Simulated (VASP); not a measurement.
All values below come from PBEsol GGA, VASP's PBE PAW potentials (set 64) (plane waves; VASP 6.6.1).

VASP input:

INCAR:
```
SYSTEM  =  Cu3N
PREC  =  Accurate; ENCUT  =  520; LREAL  =  F
LASPH  =  T
EDIFF  =  1E-8; NELM  =  100; ALGO  =  Normal
LMAXMIX  =  4
ISMEAR  =  0; SIGMA  =  0.01
GGA  =  PS
IBRION  =  8; NSW  =  1
LWAVE  =  F; LCHARG  =  F
LEPSILON  =  T
```

**POSCAR**
```
Cu3N
1
    3.7700061665     0.0000000000     0.0000000000
    0.0000000000     3.7700061665     0.0000000000
    0.0000000000     0.0000000000     3.7700061665
Cu N
3 1
Direct
  0.0000000000   0.0000000000   0.5000000000
  0.5000000000   0.0000000000   0.0000000000
  0.0000000000   0.5000000000   0.0000000000
  0.0000000000   0.0000000000   0.0000000000
```

KPOINTS:
```
Automatic mesh
0
Gamma
11 11 11
0 0 0
```

POTCAR, in this order: Cu N (PBE.64 set). Program: vasp_std.

The run wrote:

OUTCAR:
```


 HEAD OF MICROSCOPIC STATIC DIELECTRIC TENSOR (INDEPENDENT PARTICLE, excluding Hartree and local field effects)
 ------------------------------------------------------
          14.238165     0.000000     0.000000
           0.000000    14.238165     0.000000
          -0.000000    -0.000000    14.238165
 ------------------------------------------------------

 MACROSCOPIC STATIC DIELECTRIC TENSOR (including local field effects in DFT)
 ------------------------------------------------------
          13.511235     0.000000    -0.000000
           0.000000    13.511235     0.000000
          -0.000000    -0.000000    13.511235
 ------------------------------------------------------

 PIEZOELECTRIC TENSOR (including local field effects)  for field in x, y, z        (e  Angst)
          XX          YY          ZZ          XY          YZ          ZX
  --------------------------------------------------------------------------------
  x     0.00000     0.00000     0.00000     0.00000     0.00000     0.00000
  y     0.00000     0.00000     0.00000     0.00000     0.00000     0.00000
  z     0.00000     0.00000     0.00000     0.00000     0.00000     0.00000

 PIEZOELECTRIC TENSOR (including local field effects)  for field in x, y, z        (C/m^2)
          XX          YY          ZZ          XY          YZ          ZX
  --------------------------------------------------------------------------------
  x     0.00000     0.00000     0.00000     0.00000     0.00000     0.00000
  y     0.00000     0.00000     0.00000     0.00000     0.00000     0.00000
  z     0.00000     0.00000     0.00000     0.00000     0.00000     0.00000

 BORN EFFECTIVE CHARGES (including local field effects) (in |e|, cummulative output)
 ---------------------------------------------------------------------------------
 ion    1
    1    -0.02334    -0.00000    -0.00000
    2     0.00000    -0.02334     0.00000
    3     0.00000     0.00000     1.42327
 ion    2
    1     1.42327     0.00000     0.00000
    2     0.00000    -0.02334    -0.00000
    3     0.00000    -0.00000    -0.02334
 ion    3
    1    -0.02334    -0.00000    -0.00000
    2     0.00000     1.42327     0.00000
    3    -0.00000    -0.00000    -0.02334
 ion    4
    1    -1.37660    -0.00000     0.00000
    2     0.00000    -1.37660     0.00000
    3     0.00000     0.00000    -1.37660

   1 f  =   20.217736 THz   127.031784 2PiTHz  674.391094 cm-1    83.613802 meV

   2 f  =   20.217736 THz   127.031784 2PiTHz  674.391094 cm-1    83.613802 meV

   3 f  =   20.217736 THz   127.031784 2PiTHz  674.391094 cm-1    83.613802 meV

   4 f  =    4.536530 THz    28.503860 2PiTHz  151.322360 cm-1    18.761573 meV

   5 f  =    4.536530 THz    28.503860 2PiTHz  151.322360 cm-1    18.761573 meV

   6 f  =    4.536530 THz    28.503860 2PiTHz  151.322360 cm-1    18.761573 meV

   7 f  =    2.727437 THz    17.136991 2PiTHz   90.977502 cm-1    11.279768 meV

   8 f  =    2.727437 THz    17.136991 2PiTHz   90.977502 cm-1    11.279768 meV

   9 f  =    2.727437 THz    17.136991 2PiTHz   90.977502 cm-1    11.279768 meV

  10 f/i=    0.001726 THz     0.010846 2PiTHz    0.057580 cm-1     0.007139 meV

  11 f/i=    0.001726 THz     0.010846 2PiTHz    0.057580 cm-1     0.007139 meV

  12 f/i=    0.001726 THz     0.010846 2PiTHz    0.057580 cm-1     0.007139 meV

 MACROSCOPIC STATIC DIELECTRIC TENSOR IONIC CONTRIBUTION
 ------------------------------------------------------
           0.337918    -0.000000     0.000000
          -0.000000     0.337918    -0.000000
           0.000000    -0.000000     0.337918
 ------------------------------------------------------

 ELASTIC MODULI CONTR FROM IONIC RELAXATION (kBar)
 Direction    XX          YY          ZZ          XY          YZ          ZX
 --------------------------------------------------------------------------------
 XX           0.0000      0.0000      0.0000      0.0000      0.0000      0.0000
 YY           0.0000      0.0000      0.0000      0.0000      0.0000      0.0000
 ZZ           0.0000      0.0000      0.0000      0.0000      0.0000      0.0000
 XY           0.0000      0.0000      0.0000      0.0000      0.0000      0.0000
 YZ           0.0000      0.0000      0.0000      0.0000      0.0000      0.0000
 ZX           0.0000      0.0000      0.0000      0.0000      0.0000      0.0000
 --------------------------------------------------------------------------------

 PIEZOELECTRIC TENSOR IONIC CONTR  for field in x, y, z        (C/m^2)
          XX          YY          ZZ          XY          YZ          ZX
  --------------------------------------------------------------------------------
  x     0.00000     0.00000     0.00000     0.00000     0.00000     0.00000
  y     0.00000     0.00000     0.00000     0.00000     0.00000     0.00000
  z     0.00000     0.00000     0.00000     0.00000     0.00000     0.00000
```
(Selected blocks of OUTCAR.)

The dielectric response may not be converged in the k-mesh; for small gaps it tends to come out too large.

The structure comes from a computed database's Cu3N entry (Pm-3m); how it stands against other phases isn't given here. It was relaxed first.
